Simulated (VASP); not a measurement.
Method: LDA (Ceperley-Alder, Perdew-Zunger), VASP's LDA PAW potentials (set 64) (plane waves; VASP).

VASP input:

POSCAR:
```
ZnS
1.0
  3.7861534972   0.0000000000   0.0000000000
  0.0000000000   3.7861534972   0.0000000000
  0.0000000000   0.0000000000   5.2408969686
Zn S
2 2
Direct
  0.0000000000   1.0000000000   0.0000000000
  0.5000000000   0.5000000000   0.5000000000
  0.5000000000   0.0000000000   0.2500000000
  1.0000000000   0.5000000000   0.7500000000
```

KPOINTS:
```
Automatic mesh
0
Gamma
6 6 4
0 0 0
```

INCAR:
```
SYSTEM = ZnS
PREC = Accurate
ENCUT = 500
EDIFF = 1E-6
NELM = 100
ALGO = Normal
LREAL = .FALSE.
LASPH = .TRUE.
ISMEAR = 0
SIGMA = 0.05
LMAXMIX = 4
LWAVE = .FALSE.
LCHARG = .FALSE.
IBRION = 2
ISIF = 3
NSW = 30
EDIFFG = -0.01
LATTICE_CONSTRAINTS = .FALSE. .FALSE. .TRUE.
```

POTCAR, in this order: Zn S (LDA.64 set). Program: vasp_std.

Output of the run:

**OSZICAR**
```
       N       E                     dE             d eps       ncg     rms          rms(c)
DAV:   1     0.229608463083E+03    0.22961E+03   -0.17484E+04  1320   0.197E+03
DAV:   2     0.401835287288E+01   -0.22559E+03   -0.21947E+03  1404   0.373E+02
DAV:   3    -0.167770385761E+02   -0.20795E+02   -0.20680E+02  1554   0.116E+02
DAV:   4    -0.172719364881E+02   -0.49490E+00   -0.49434E+00  1548   0.182E+01
DAV:   5    -0.172809439269E+02   -0.90074E-02   -0.90065E-02  1580   0.249E+00    0.110E+01
DAV:   6    -0.164263487721E+02    0.85460E+00   -0.21102E+00  1920   0.454E+01    0.823E+00
DAV:   7    -0.164352610725E+02   -0.89123E-02   -0.18705E+00  1374   0.838E+00    0.342E+00
DAV:   8    -0.164099675173E+02    0.25294E-01   -0.93693E-02  1782   0.343E+00    0.113E+00
DAV:   9    -0.164087286593E+02    0.12389E-02   -0.20219E-02  1792   0.213E+00    0.286E-01
DAV:  10    -0.164087845940E+02   -0.55935E-04   -0.73154E-04  1604   0.315E-01    0.187E-01
DAV:  11    -0.164088029349E+02   -0.18341E-04   -0.90127E-05  1706   0.121E-01    0.796E-02
DAV:  12    -0.164087982888E+02    0.46461E-05   -0.18163E-05  1640   0.681E-02    0.169E-02
DAV:  13    -0.164087984600E+02   -0.17119E-06   -0.10332E-06   864   0.964E-03
   1 F= -.16408798E+02 E0= -.16408798E+02  d E =-.164088E+02
       N       E                     dE             d eps       ncg     rms          rms(c)
DAV:   1    -0.164090864404E+02   -0.28815E-03   -0.50353E-03  1512   0.113E+00    0.127E-01
DAV:   2    -0.164088676674E+02    0.21877E-03   -0.11090E-03  1506   0.767E-01    0.543E-02
DAV:   3    -0.164088310499E+02    0.36617E-04   -0.54914E-05  1558   0.805E-02    0.266E-02
DAV:   4    -0.164088189818E+02    0.12068E-04   -0.85822E-06  1526   0.362E-02    0.987E-03
DAV:   5    -0.164088183459E+02    0.63590E-06   -0.28510E-06   982   0.316E-02
   2 F= -.16408818E+02 E0= -.16408818E+02  d E =-.198859E-04
```

**OUTCAR**
```
------------------------ aborting loop because EDIFF is reached ----------------------------------------
  FORCE on cell =-STRESS in cart. coord.  units (eV):
  Direction    XX          YY          ZZ          XY          YZ          ZX
  --------------------------------------------------------------------------------------
  Total       -0.4259265     -0.4259265      0.0162196      0.0000000      0.0000000     -0.0000000
  in kB       -9.0902260     -9.0902260      0.3461629      0.0000000      0.0000000     -0.0000000
  external PRESSURE =      -5.9447630 kB  Pullay stress =       0.0000000 kB
  volume of cell :       75.07
      direct lattice vectors                 reciprocal lattice vectors
     3.786153497  0.000000000  0.000000000     0.264120301  0.000000000  0.000000000
     0.000000000  3.786153497  0.000000000     0.000000000  0.264120301  0.000000000
     0.000000000  0.000000000  5.236898521     0.000000000  0.000000000  0.190952717
  FREE ENERGIE OF THE ION-ELECTRON SYSTEM (eV)
  ---------------------------------------------------
  free  energy   TOTEN  =       -16.4088183459 eV

  energy  without entropy=      -16.4088183459  energy(sigma->0) =      -16.40881835

 reached required accuracy - stopping structural energy minimisation
```
(Selected blocks of OUTCAR.)

File CONTCAR:
```
ZnS
   1.00000000000000
     3.7861534971999999    0.0000000000000000    0.0000000000000000
     0.0000000000000000    3.7861534971999999    0.0000000000000000
     0.0000000000000000    0.0000000000000000    5.2368985211972934
  Zn              S
     2     2
Direct
     0.0000000000000000    1.0000000000000000    0.0000000000000000
     0.5000000000000000    0.5000000000000000    0.5000000000000000
     0.5000000000000000    0.0000000000000000    0.2500000000000000
     0.0000000000000000    0.5000000000000000    0.7500000000000000
```

The compound is ZnS in the zinc blende structure. This cell is a film held at an in-plane strain of +1 % and +1 %. Symmetry was kept, so distortions that lower it aren't found.
